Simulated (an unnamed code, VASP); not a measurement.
# Cross-check of TiO2 between VASP and the unnamed code, part 3 of 3

One calculation is typed for both programs; each brings its own data sets. How far apart do they land? The cell is taken from a series of runs on this material, whose earlier steps may have relaxed, scaled, displaced or heated it; both programs get it as it stands.

VASP 6.6.1 and the unnamed code.

So far: Starting point; the unnamed code: zone-centre phonons, PBE, pair 1; VASP: zone-centre phonons, PBE, pair 1; Differences.

**5. VASP: zone-centre phonons, PBE, pair 2**

Level of this step: PBE, no spin polarisation; plane waves and PAW (Ti_sv, O) (VASP).

Second derivatives magnify differences that forces hide, and they need a tight electronic threshold.

INCAR reads:

```
SYSTEM = TiO2
PREC = Accurate
ENCUT = 600
EDIFF = 1E-08
NELM = 120
ISMEAR = 0
SIGMA = 0.01
LREAL = .FALSE.
ALGO = Normal
GGA = PE
NBANDS = 18
LASPH = .TRUE.
LORBIT = 11
LWAVE = .FALSE.
LCHARG = .FALSE.
ISIF = 2
IBRION = 8
GGA_COMPAT = .FALSE.
EFERMI = MIDGAP
NELMDL = -8
KPAR = 2
```

POSCAR reads:

```
TiO2
1.0
    2.9294873022      0.0000000000      0.0000000000
   -1.4647436511      2.5370104238      0.0000000000
    0.0000000000      0.0000000000     28.3080000000
Ti O
1 2
Direct
    0.0000000000      0.0000000000      0.3532570298
    0.3333333333      0.6666666667      0.3882265024
    0.6666666667      0.3333333333      0.3182875572
```

KPOINTS reads:

```
Automatic mesh
0
Gamma
9 9 1
0 0 0
```

PAW data sets: Ti_sv and O (PBE family, release 64).

Command:

```bash
> mpirun -np 2 vasp_std
```

Numbers of over 12 decimals in the logs are rounded to 6 here.

Output:

```text
[... set-up lines as in an earlier step ...]
 entering main loop
       N       E                     dE             d eps       ncg     rms          rms(c)
DAV:   1     0.243929418260E+03    0.24393E+03   -0.12620E+04   528   0.120E+03
DAV:   2     0.370150815181E+01   -0.24023E+03   -0.23093E+03   608   0.300E+02
DAV:   3    -0.330588750291E+02   -0.36760E+02   -0.36622E+02   646   0.125E+02
DAV:   4    -0.344470256523E+02   -0.13882E+01   -0.13861E+01   628   0.236E+01
[...]
DAV:  30    -0.264539762221E+02   -0.28003E-07   -0.29272E-10   350   0.195E-04    0.112E-04
DAV:  31    -0.264539762326E+02   -0.10511E-07    0.25481E-12   328   0.175E-04    0.754E-05
DAV:  32    -0.264539762397E+02   -0.71759E-08   -0.30134E-11   320   0.136E-04
   1 F= -.26453976E+02 E0= -.26453976E+02  d E =0.000000E+00
 Linear response reoptimize wavefunctions to high precision
DAV:   1    -0.264539762424E+02   -0.26366E-08    0.20774E-10   324   0.364E-05
DAV:   2    -0.264539762423E+02    0.49113E-10    0.21751E-10   280   0.147E-05
 Linear response DOF=           4
 Linear response progress:
[...]
RMM:  15    -0.360287442420E+00    0.43375E-07    0.15104E-07  3813   0.263E-04    0.194E-05
RMM:  16    -0.360287347328E+00    0.95092E-07    0.47295E-08  3618   0.165E-04    0.156E-05
RMM:  17    -0.360287340930E+00    0.63981E-08   -0.52400E-08  3628   0.101E-04    0.100E-05
 first order change of Fermi-energy  -0.38194E+00
 force on displaced ion       2 direction 1 :  -7.913   0.005   0.001
 Linear response progress:
  Degree of freedom:   4/  4
       N       E                     dE             d eps       ncg     rms          rms(c)
RMM:   1    -0.420193674540E+00   -0.42019E+00    0.14545E-01   953   0.392E+00
RMM:   2    -0.403527061129E+00    0.16667E-01   -0.15370E-02   837   0.931E-01    0.292E-01
RMM:   3    -0.404616488760E+00   -0.10894E-02   -0.27268E-03   867   0.310E-01    0.159E-01
RMM:   4    -0.405809364997E+00   -0.11929E-02   -0.15344E-03   837   0.245E-01    0.696E-02
[...]
RMM:  21    -0.405554343208E+00   -0.27861E-08    0.14679E-07  1002   0.489E-05    0.446E-06
RMM:  22    -0.405554323493E+00    0.19715E-07    0.64033E-08   948   0.420E-05    0.125E-06
RMM:  23    -0.405554321362E+00    0.21309E-08    0.56974E-08  1049   0.232E-05    0.603E-07
 first order change of Fermi-energy  -0.17608E+01
 force on displaced ion       2 direction 3 :  -0.000   0.000 -17.769
 Linear response finished
```

OUTCAR, selected parts (step 5):

```text
  Total        2.1749463      2.1749463      0.0294921      0.0000000      0.0000000      0.0000000
  in kB       16.5628875     16.5628875      0.2245914      0.0000000      0.0000000      0.0000000
  external PRESSURE =      11.1167888 kB  Pullay stress =       0.0000000 kB

 POSITION                                       TOTAL-FORCE (eV/Angst)
 -----------------------------------------------------------------------------------
      0.00000      0.00000     10.00000        -0.000000     -0.000000     -0.000000
     -0.00000      1.69134     10.98992        -0.000000      0.000000      0.057707
      1.46474      0.84567      9.01008         0.000000     -0.000000     -0.057707
 -----------------------------------------------------------------------------------
    total drift:                               -0.000000     -0.000000     -0.000019

[... 1 part as in an earlier step ...]

[... 1 further part left out ...]
```

**6. The unnamed code: zone-centre phonons, PBE, pair 2**

The same cell, functional and mesh now go to the unnamed code, which takes its cutoff from its data sets.

The cell is taken from a series of runs on this material, whose earlier steps may have relaxed, scaled, displaced or heated it; both programs get it as it stands.

input.yaml reads:

```yaml
crystal:
  lattice:
    - [2.9294873022, 0.0, 0.0]
    - [-1.4647436511, 2.5370104238, 0.0]
    - [0.0, 0.0, 28.308]
  atoms:
    - { symbol: Ti, position: [0.0, 0.0, 0.3532570298] }
    - { symbol: O, position: [0.3333333333, 0.6666666667, 0.3882265024] }
    - { symbol: O, position: [0.6666666667, 0.3333333333, 0.3182875572] }
  periodic: [true, true, false]
kpoints:
  mp_grid: { grid: [9, 9, 1] }
hamiltonian:
  xc: pbe
  pseudopotentials: { kind: paw, paw: { folder: soft_1 } }
scf:
  occupations: { method: fixed }
output:
  eigenvalues: true
phonons:
  method: dfpt
```

Command:

```bash
> dft run input.yaml --threads 4 --pin off --max-ram 16384MiB --backend cpu --events-out ev --progress --plain --runs-dir out
```

Output:

```text
[...]
Crystal: 3 atoms, lattice volume = 210.389 Å³
Basis set: ecut = 420 eV, 4043 PW (Γ), exchange–correlation on 40×40×384 points (8 copies of the dense FFT grid, shifted against one another)
Bands: 16, of which v1, the nominal top of the filled ones, is band 12 counted from 1 (11 counted from 0)
Symmetry: 12 space group operations
[...]
k-point 2: bands = [... 8 lower, -11.5503, -10.3428, -9.2759, -8.4907, -5.2752, -4.7648, -4.0319, -2.2182]
  k-point 24: bands = [... 8 lower, -10.9177, -10.2709, -10.2417, -8.7895, -4.9291, -4.4903, -4.3167, -1.9184]
[...]
ASR residual: 4.013e-5 → 0.000e0 eV/Å²; symmetrization residual: 7.843e-6 eV/Å²
[...]
ASR residual per site (eV/Å²): 4.01e-5 2.84e-5 2.80e-5
  Γ frequencies (cm⁻¹): 0.00 0.00 0.00 188.15 188.15 491.95 491.95 595.81 645.56
[...]
[key lines of the parts left out:]
SCF converged after 16 iterations
Free energy (F): -3638.285132 eV
Fermi energy:    -8.490670 eV
```

Wall time 17 s (4 threads of Arm Neoverse V1, shared host); peak memory 0.7 GiB.

**7. Differences**

Compared:

| quantity | unnamed code | VASP | difference |
| --- | --- | --- | --- |
| optical mode 1 to 2 (cm⁻¹) | 188.2 | 200.7 | -6.26 % |
| optical mode 3 to 4 (cm⁻¹) | 491.9 | 494.8 | -0.58 % |
| optical mode 5 (cm⁻¹) | 595.8 | 595.3 | +0.08 % |
| optical mode 6 (cm⁻¹) | 645.6 | 645.3 | +0.03 % |

Modes are paired by rising frequency, not by their patterns, so a pair may set unlike modes beside each other; they are those without the splitting of longitudinal modes. Where the cell holds vacuum, a pressure given here is an average over it and none of the material.

**8. Summary of results**

```yaml
r_m_s_difference_of_the_optical_zone_centre_modes_each_program_s_sorted_by_frequency_zone_centre_phonons_pbe_pair_1: 6.4 cm⁻¹
difference_in_optical_mode_1_to_2_zone_centre_phonons_pbe_pair_1: -4.8 %
r_m_s_difference_of_the_optical_zone_centre_modes_each_program_s_sorted_by_frequency_zone_centre_phonons_pbe_pair_2: 7.4 cm⁻¹
difference_in_optical_mode_1_to_2_zone_centre_phonons_pbe_pair_2: -6.3 %
```

In words: The r.m.s. difference of the optical zone-centre modes, each program's sorted by frequency is 6.4 cm⁻¹ (zone-centre phonons, PBE, pair 1). Among the rows given in per cent, the largest difference of the zone-centre phonons, PBE, pair 1 pair is in optical mode 1 to 2, -4.8 %. Among the rows given in per cent, the largest difference of the zone-centre phonons, PBE, pair 2 pair is in optical mode 1 to 2, -6.3 %. What causes the difference of the zone-centre phonons, PBE, pair 2 pair stays open here. How closely two codes agree says nothing of how well the functional describes the real material.

[Lines on the potential files, build, host, timing and source positions are cut from VASP's logs without a mark.]

[Logs are printed without paths, hosts, clocks, repeated set-up lines and the standing remarks that a program may print on its own settings, such as how far it seeks lower states.]

[Hosts, paths, dates, database ids (printed as entryN), source tags and the programs' standing remarks are cut or masked in the printed files.]

[VASP runs that did not converge can be left out without a line of their own.]
